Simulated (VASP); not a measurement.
Level of theory: vdW-DF-cx, VASP's PBE PAW potentials (set 64) (plane waves; VASP).

VASP input:

### INCAR
```
SYSTEM = Mg2Si
PREC = Accurate; ENCUT = 520; LREAL = .FALSE.
LASPH = .TRUE.
EDIFF = 1E-6; NELM = 100; ALGO = Normal
ISMEAR = 0; SIGMA = 0.05
GGA = CX; LUSE_VDW = .TRUE.; AGGAC = 0.0
IBRION = 2; NSW = 60; ISIF = 3
EDIFFG = -0.02
LWAVE = .FALSE.; LCHARG = .FALSE.
```

File POSCAR:
```
Mg2Si
1
    0.0000000000     3.1606069701     3.1606069701
    3.1606069701     0.0000000000     3.1606069701
    3.1606069701     3.1606069701    -0.0000000000
Mg Si
2 1
Direct
  0.2500000000   0.2500000000   0.2500000000
  0.7500000000   0.7500000000   0.7500000000
  0.0000000000   1.0000000000   1.0000000000
```

**KPOINTS**
```
Automatic
0
Gamma
 6 6 6
0 0 0
```

POTCAR, in this order: Mg Si (PBE.64 set). Program: vasp_std.

Problem. What will the output report for the number of irreducible k-points (NKPTS), largest plane-wave count, number of space-group operations, FFT grid (NGX, NGY, NGZ)?

Solution. 
```json
{
 "number of irreducible k-points (NKPTS)": "16",
 "largest_plane_wave_count": "1724",
 "number_of_space_group_operations": "48",
 "FFT grid (NGX, NGY, NGZ)": "36 × 36 × 36"
}
```

The compound is Mg2Si in the antifluorite structure. This run relaxes it. Symmetry was kept, so distortions that lower it aren't found.
